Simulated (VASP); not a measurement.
```
S
1.0
    5.51339     3.18316     1.45420
   -5.51339     3.18316     1.45420
    0.00000    -6.36632     1.45420
S
6
Cartesian
  0.56567  -4.56911   1.91446
  3.67413   2.77444   1.91446
 -4.23980   1.79467   1.91446
 -0.56567   4.56911   2.44815
 -3.67413  -2.77444   2.44815
  4.23980  -1.79466   2.44815
```

Calculation: PBEsol GGA, VASP's PBE PAW potentials (set 64) (plane waves; VASP). Run with 300 eV cut-off, 6×6×6 Γ-centred mesh, Fermi-Dirac smearing of 0.14 eV, potentials S.

Energy and stress use the plane-wave basis of the starting cell.

Problem. The ions, cell shape and volume are relaxed. Which structure does the run end with?

Solution. 
```
S
1.0
    5.22452     3.01638     1.41851
   -5.22452     3.01638     1.41851
    0.00000    -6.03276     1.41851
S
6
Direct
  0.25853   0.14814   0.90923
  0.90923   0.25853   0.14814
  0.14814   0.90923   0.25853
  0.74147   0.85186   0.09077
  0.09077   0.74147   0.85186
  0.85186   0.09077   0.74147
```
Space group R-3 (148), at a tolerance of 0.03 Å.

Problem. How do energy and volume change from the first to the last step?

Solution. The energy (σ→0) changes by -21.6 meV/atom and the volume by -12.4 %, in 22 ionic steps.

```csv
step,E(σ→0) (eV),max force (eV/Å),pressure (GPa),volume (Å³)
1,-25.9693,0.564,-2.93,153.13
2,-25.9174,1.174,3.74,143.01
3,-26.0354,0.149,-0.35,148.63
4,-26.0354,0.162,-0.29,148.54
5,-26.0435,0.151,-0.29,147.30
6,-26.0641,0.126,-0.24,143.63
7,-26.0878,0.124,-0.02,136.47
8,-26.0894,0.142,0.15,133.57
9,-26.0916,0.184,-0.68,132.28
10,-26.0940,0.073,-0.33,132.83
11,-26.0919,0.120,0.80,130.56
12,-26.0962,0.015,0.12,131.91
13,-26.0969,0.031,0.03,132.23
14,-26.0973,0.068,-0.12,132.76
15,-26.0975,0.062,-0.09,132.82
16,-26.0980,0.045,0.02,132.98
17,-26.0982,0.049,0.22,133.30
18,-26.0983,0.040,0.14,133.16
19,-26.0985,0.034,0.10,133.36
20,-26.0990,0.016,0.00,133.93
21,-26.0990,0.012,-0.04,134.16
22,-26.0991,0.007,0.01,134.13
```

The structure comes from a measured S entry of the Crystallography Open Database, whose conditions weren't checked. The starting cell is that structure scaled up, so part of the shrinkage only undoes the scaling. Symmetry was kept, so distortions that lower it aren't found. The run is one of a series of settings (EDIFFG = -0.01, IBRION = 2, ISIF = 3, NSW = 50 against the base run), some of them coarse on purpose.
